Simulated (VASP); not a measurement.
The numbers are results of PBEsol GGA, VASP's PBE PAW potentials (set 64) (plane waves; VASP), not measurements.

A VASP calculation is set up with these files.

### POSCAR
```
K2Li2Cl4
1
    0.0000000000     2.8575000000     2.8575000000
    2.8575000000     0.0000000000     2.8575000000
   11.4300000000    11.4300000000     0.0000000000
Li Cl K
2 4 2
Direct
  0.0000000000   0.0000000000   0.0000000000
  0.0000000000   0.0000000000   0.2500000000
  0.5000000000   0.5000000000   0.1250000000
  0.5000000000   0.5000000000   0.3750000000
  0.5000000000   0.5000000000   0.6250000000
  0.5000000000   0.5000000000   0.8750000000
  0.0000000000   0.0000000000   0.5000000000
  0.0000000000   0.0000000000   0.7500000000
```

### INCAR
```
NELM  =  100   ! most electronic steps
ISMEAR  =  0   ! Gaussian
GGA  =  PS   ! PBEsol
ISIF  =  3
SIGMA  =  0.05   ! width (eV)
EDIFF  =  1E-6   ! SCF stop (eV)
EDIFFG  =  -0.02
ENCUT  =  520
PREC  =  Accurate
LREAL  =  .FALSE.
SYSTEM  =  K2Li2Cl4
LASPH  =  .TRUE.
IBRION  =  2
LCHARG  =  .FALSE.
LWAVE  =  .FALSE.
ALGO  =  Normal   ! blocked Davidson
NSW  =  60   ! most ionic steps
```

File KPOINTS:
```
Automatic mesh
0
Gamma
  6 6 2
0 0 0
```

POTCAR, in this order: Li_sv Cl K_sv (PBE.64 set). Program: vasp_std.

Output

**OUTCAR**
```
 ion  position               nearest neighbor table
   1  0.000  0.000  0.000-
   2  0.000  0.000  0.250-
   3  0.500  0.500  0.125-
   4  0.500  0.500  0.375-   7 2.86   7 2.86   7 2.86
   5  0.500  0.500  0.625-   7 2.86   7 2.86   8 2.86   7 2.86   8 2.86   8 2.86
   6  0.500  0.500  0.875-   8 2.86   8 2.86   8 2.86
   7  0.000  0.000  0.500-   4 2.86   4 2.86   5 2.86   4 2.86   5 2.86   5 2.86
   8  0.000  0.000  0.750-   5 2.86   5 2.86   6 2.86   5 2.86   6 2.86   6 2.86
  LATTYP: Found a trigonal (rhomboedric) cell.
 ALAT       =    13.4028630337
 COS(alpha) =     0.9545454545
 Subroutine PRICEL returns:
 Original cell was already a primitive cell.
 Subroutine GETGRP returns: Found 12 space group operations
The static configuration has the point symmetry C_3v.
 The point group associated with its full space group is D_3d.
The dynamic configuration has the point symmetry C_3v.
 Subroutine INISYM returns: Found 12 space group operations
 Subroutine IBZKPT returns following result:
 Found     22 irreducible k-points:

 Following reciprocal coordinates:
            Coordinates               Weight
  0.000000  0.000000  0.000000      1.000000
...
```

File OSZICAR:
```
...
DAV:   2    -0.293645938164E+02    0.31264E+00   -0.58183E+01  1561   0.376E+01    0.220E+01
DAV:   3    -0.287284665814E+02    0.63613E+00   -0.23100E+00  1882   0.823E+00    0.161E+01
DAV:   4    -0.284850997502E+02    0.24337E+00   -0.96718E-01  2033   0.557E+00    0.681E+00
DAV:   5    -0.284921345151E+02   -0.70348E-02   -0.19551E-01  2104   0.204E+00    0.328E+00
DAV:   6    -0.284946244332E+02   -0.24899E-02   -0.23669E-02  2209   0.719E-01    0.171E+00
DAV:   7    -0.284948248536E+02   -0.20042E-03   -0.61558E-03  2464   0.437E-01    0.248E-01
DAV:   8    -0.284946965559E+02    0.12830E-03   -0.22386E-03  1808   0.252E-01    0.542E-02
DAV:   9    -0.284946290823E+02    0.67474E-04   -0.40891E-04  1976   0.116E-01    0.249E-02
DAV:  10    -0.284945968802E+02    0.32202E-04   -0.74967E-05  2008   0.576E-02    0.231E-02
DAV:  11    -0.284945795094E+02    0.17371E-04   -0.43741E-05  2048   0.562E-02    0.126E-02
DAV:  12    -0.284945803920E+02   -0.88260E-06   -0.26713E-05  1745   0.246E-02    0.595E-03
DAV:  13    -0.284945799445E+02    0.44747E-06   -0.23177E-06  1512   0.785E-03
   6 F= -.28494580E+02 E0= -.28494580E+02  d E =-.228029E+00
       N       E                     dE             d eps       ncg     rms          rms(c)
DAV:   1    -0.291792197844E+02   -0.68464E+00   -0.25389E+02  1364   0.849E+01    0.156E+01
DAV:   2    -0.290657728292E+02    0.11345E+00   -0.15502E+01  1623   0.214E+01    0.633E+00
DAV:   3    -0.287851207890E+02    0.28065E+00   -0.84284E-01  1992   0.591E+00    0.460E+00
DAV:   4    -0.286514528518E+02    0.13367E+00   -0.29866E-01  2016   0.328E+00    0.261E+00
DAV:   5    -0.286395541672E+02    0.11899E-01   -0.59610E-02  2408   0.121E+00    0.963E-01
DAV:   6    -0.286380903600E+02    0.14638E-02   -0.11451E-02  2184   0.554E-01    0.177E-01
DAV:   7    -0.286379775204E+02    0.11284E-03   -0.16101E-03  1992   0.184E-01    0.951E-02
DAV:   8    -0.286377881131E+02    0.18941E-03   -0.32016E-04  1856   0.129E-01    0.276E-02
DAV:   9    -0.286377552431E+02    0.32870E-04   -0.18094E-04  2224   0.661E-02    0.152E-02
DAV:  10    -0.286377384389E+02    0.16804E-04   -0.44405E-05  2048   0.448E-02    0.122E-02
DAV:  11    -0.286377389437E+02   -0.50481E-06   -0.17277E-05  1712   0.208E-02    0.875E-03
DAV:  12    -0.286377386417E+02    0.30195E-06   -0.28192E-06  1409   0.100E-02
   7 F= -.28637739E+02 E0= -.28637739E+02  d E =-.371187E+00
       N       E                     dE             d eps       ncg     rms          rms(c)
DAV:   1    -0.285011353628E+02    0.13660E+00   -0.83895E+01  1364   0.514E+01    0.262E+00
DAV:   2    -0.287447773235E+02   -0.24364E+00   -0.31796E+00  1773   0.105E+01    0.109E+00
DAV:   3    -0.287479962902E+02   -0.32190E-02   -0.18916E-01  2248   0.212E+00    0.787E-01
DAV:   4    -0.287428589557E+02    0.51373E-02   -0.15023E-02  1812   0.736E-01    0.390E-01
DAV:   5    -0.287422585776E+02    0.60038E-03   -0.43271E-03  2219   0.368E-01    0.168E-01
DAV:   6    -0.287423259249E+02   -0.67347E-04   -0.87129E-04  2074   0.177E-01    0.435E-02
DAV:   7    -0.287423377350E+02   -0.11810E-04   -0.92882E-05  1730   0.542E-02    0.229E-02
DAV:   8    -0.287423382242E+02   -0.48921E-06   -0.16731E-05  1728   0.272E-02    0.756E-03
DAV:   9    -0.287423374183E+02    0.80595E-06   -0.44293E-06  1705   0.168E-02
   8 F= -.28742337E+02 E0= -.28742337E+02  d E =-.104599E+00
       N       E                     dE             d eps       ncg     rms          rms(c)
DAV:   1    -0.285655752239E+02    0.17676E+00   -0.75488E+01  1364   0.485E+01    0.244E+00
DAV:   2    -0.287801138889E+02   -0.21454E+00   -0.28068E+00  1794   0.991E+00    0.103E+00
DAV:   3    -0.287816691114E+02   -0.15552E-02   -0.15823E-01  2176   0.191E+00    0.745E-01
DAV:   4    -0.287771628869E+02    0.45062E-02   -0.12677E-02  1833   0.681E-01    0.360E-01
DAV:   5    -0.287765194134E+02    0.64347E-03   -0.37064E-03  2258   0.342E-01    0.152E-01
DAV:   6    -0.287765728127E+02   -0.53399E-04   -0.73432E-04  2153   0.165E-01    0.394E-02
DAV:   7    -0.287765809296E+02   -0.81168E-05   -0.84200E-05  1696   0.500E-02    0.239E-02
DAV:   8    -0.287765802242E+02    0.70540E-06   -0.20211E-05  1704   0.283E-02    0.859E-03
DAV:   9    -0.287765790284E+02    0.11957E-05   -0.59279E-06  1776   0.189E-02    0.523E-03
DAV:  10    -0.287765782960E+02    0.73240E-06   -0.46402E-06  1520   0.141E-02
   9 F= -.28776578E+02 E0= -.28776578E+02  d E =-.138840E+00
       N       E                     dE             d eps       ncg     rms          rms(c)
DAV:   1    -0.288620398202E+02   -0.85461E-01   -0.25759E+01  1364   0.274E+01    0.230E+00
DAV:   2    -0.288129460978E+02    0.49094E-01   -0.75620E-01  1746   0.465E+00    0.825E-01
DAV:   3    -0.287994445423E+02    0.13502E-01   -0.10171E-01  1971   0.163E+00    0.495E-01
DAV:   4    -0.287993311298E+02    0.11341E-03   -0.47241E-03  2532   0.345E-01    0.276E-01
DAV:   5    -0.287994631631E+02   -0.13203E-03   -0.17946E-03  2314   0.198E-01    0.880E-02
DAV:   6    -0.287995393989E+02   -0.76236E-04   -0.13314E-04  2266   0.630E-02    0.243E-02
DAV:   7    -0.287995473766E+02   -0.79778E-05   -0.16909E-05  1752   0.246E-02    0.115E-02
DAV:   8    -0.287995516306E+02   -0.42540E-05   -0.49208E-06  1664   0.168E-02    0.266E-03
DAV:   9    -0.287995515652E+02    0.65382E-07   -0.17616E-06  1353   0.731E-03
  10 F= -.28799552E+02 E0= -.28799552E+02  d E =-.229733E-01
       N       E                     dE             d eps       ncg     rms          rms(c)
DAV:   1    -0.288159904203E+02   -0.16439E-01   -0.48137E+00  1364   0.118E+01    0.964E-01
DAV:   2    -0.288049155655E+02    0.11075E-01   -0.11320E-01  1704   0.194E+00    0.362E-01
DAV:   3    -0.288017152266E+02    0.32003E-02   -0.13547E-02  1892   0.657E-01    0.226E-01
DAV:   4    -0.288017161874E+02   -0.96080E-06   -0.10692E-03  2396   0.158E-01    0.115E-01
DAV:   5    -0.288017527074E+02   -0.36520E-04   -0.29540E-04  2256   0.809E-02    0.385E-02
DAV:   6    -0.288017732402E+02   -0.20533E-04   -0.28331E-05  2346   0.279E-02    0.996E-03
DAV:   7    -0.288017762352E+02   -0.29950E-05   -0.25904E-06  1536   0.992E-03    0.504E-03
DAV:   8    -0.288017780783E+02   -0.18432E-05   -0.74989E-07  1130   0.738E-03    0.894E-04
DAV:   9    -0.288017781074E+02   -0.29070E-07   -0.32909E-07  1067   0.347E-03
  11 F= -.28801778E+02 E0= -.28801778E+02  d E =-.251998E-01
       N       E                     dE             d eps       ncg     rms          rms(c)
DAV:   1    -0.288524043852E+02   -0.50626E-01   -0.98251E+00  1364   0.181E+01    0.167E+00
DAV:   2    -0.288180007799E+02    0.34404E-01   -0.35593E-01  1842   0.340E+00    0.686E-01
DAV:   3    -0.288071372440E+02    0.10864E-01   -0.37904E-02  2080   0.111E+00    0.462E-01
DAV:   4    -0.288066088709E+02    0.52837E-03   -0.30093E-03  2339   0.289E-01    0.251E-01
DAV:   5    -0.288064803341E+02    0.12854E-03   -0.14781E-03  2346   0.178E-01    0.563E-02
DAV:   6    -0.288064930864E+02   -0.12752E-04   -0.10560E-04  2016   0.556E-02    0.161E-02
DAV:   7    -0.288064925867E+02    0.49968E-06   -0.83924E-06  1824   0.191E-02
  12 F= -.28806493E+02 E0= -.28806493E+02  d E =-.471448E-02
       N       E                     dE             d eps       ncg     rms          rms(c)
DAV:   1    -0.288091183865E+02   -0.26253E-02   -0.44661E-01  1364   0.387E+00    0.357E-01
DAV:   2    -0.288073285477E+02    0.17898E-02   -0.14232E-02  1707   0.713E-01    0.138E-01
DAV:   3    -0.288068685967E+02    0.45995E-03   -0.14834E-03  1931   0.223E-01    0.902E-02
DAV:   4    -0.288068521018E+02    0.16495E-04   -0.18129E-04  2309   0.690E-02    0.492E-02
DAV:   5    -0.288068623479E+02   -0.10246E-04   -0.31637E-05  2459   0.249E-02    0.154E-02
DAV:   6    -0.288068672216E+02   -0.48737E-05   -0.42365E-06  1825   0.981E-03    0.340E-03
DAV:   7    -0.288068678463E+02   -0.62469E-06   -0.28195E-07  1081   0.377E-03
  13 F= -.28806868E+02 E0= -.28806868E+02  d E =-.508974E-02
```

**OUTCAR**
```
------------------------ aborting loop because EDIFF is reached ----------------------------------------
  FORCE on cell =-STRESS in cart. coord.  units (eV):
  Direction    XX          YY          ZZ          XY          YZ          ZX
  --------------------------------------------------------------------------------------
  Total       -0.0138315     -0.0138315     -0.0138315     -0.0355581      0.0355581      0.0355581
  in kB       -0.1217740     -0.1217740     -0.1217740     -0.3130586      0.3130586      0.3130586
  external PRESSURE =      -0.1217740 kB  Pullay stress =       0.0000000 kB
  volume of cell :      181.98
      direct lattice vectors                 reciprocal lattice vectors
    -0.000000000  2.790257431  2.790257431    -0.176506411  0.181883460  0.176506411
     2.790257431  0.000000000  2.790257431     0.181883460 -0.176506411  0.176506411
    11.511719986 11.511719986 -0.350690262     0.042782341  0.042782341 -0.042782341
 POSITION                                       TOTAL-FORCE (eV/Angst)
 -----------------------------------------------------------------------------------
      2.96796      2.96796      5.40281        -0.002610     -0.002610      0.002610
      2.70022      2.70022      0.09003         0.002610      0.002610     -0.002610
      2.83409      2.83409      2.74642         0.000000      0.000000      0.000000
      5.34717      5.34717      3.02360         0.004558      0.004558     -0.004558
      8.58995      8.58995      2.57108        -0.000000      0.000000      0.000000
     11.83274     11.83274      2.11855        -0.004558     -0.004558      0.004558
      5.57468      5.57468      0.00583         0.010355      0.010355     -0.010355
     11.60523     11.60523      5.13632        -0.010355     -0.010355      0.010355
 -----------------------------------------------------------------------------------
    total drift:                                0.000000      0.000000      0.000000
  FREE ENERGIE OF THE ION-ELECTRON SYSTEM (eV)
  ---------------------------------------------------
  free  energy   TOTEN  =       -28.8068678463 eV

  energy  without entropy=      -28.8068678463  energy(sigma->0) =      -28.80686785

 reached required accuracy - stopping structural energy minimisation
```
(Selected blocks of OUTCAR.)

CONTCAR:
```
K2Li2Cl4
   1.00000000000000
    -0.0000000000000000    2.7902574308583841    2.7902574308583845
     2.7902574308583836    0.0000000000000000    2.7902574308583845
    11.5117199855071899   11.5117199855071899   -0.3506902620736547
  Li              Cl              K
     2     4     2
Direct
     0.9695893572697418    0.9695893572697418    0.0228079820476936
     0.0304106427302582    0.0304106427302582    0.2271920179523063
     0.5000000000000000    0.5000000000000000    0.1250000000000000
     0.5624376052995853    0.5624376052995853    0.3281717960253110
     0.5000000000000000    0.5000000000000000    0.6250000000000000
     0.4375623947004146    0.4375623947004146    0.9218282039746890
     0.0310049421195387    0.0310049421195387    0.4767462934103459
     0.9689950578804613    0.9689950578804613    0.7732537065896541
```

Energy and stress use the plane-wave basis of the starting cell.

The structure was generated: K2Li2Cl4 was put into an ordered model structure (R-3m), which need not be its known phase. This run relaxes it. Symmetry was kept, so distortions that lower it aren't found. The start is the ideal, unrelaxed model structure.
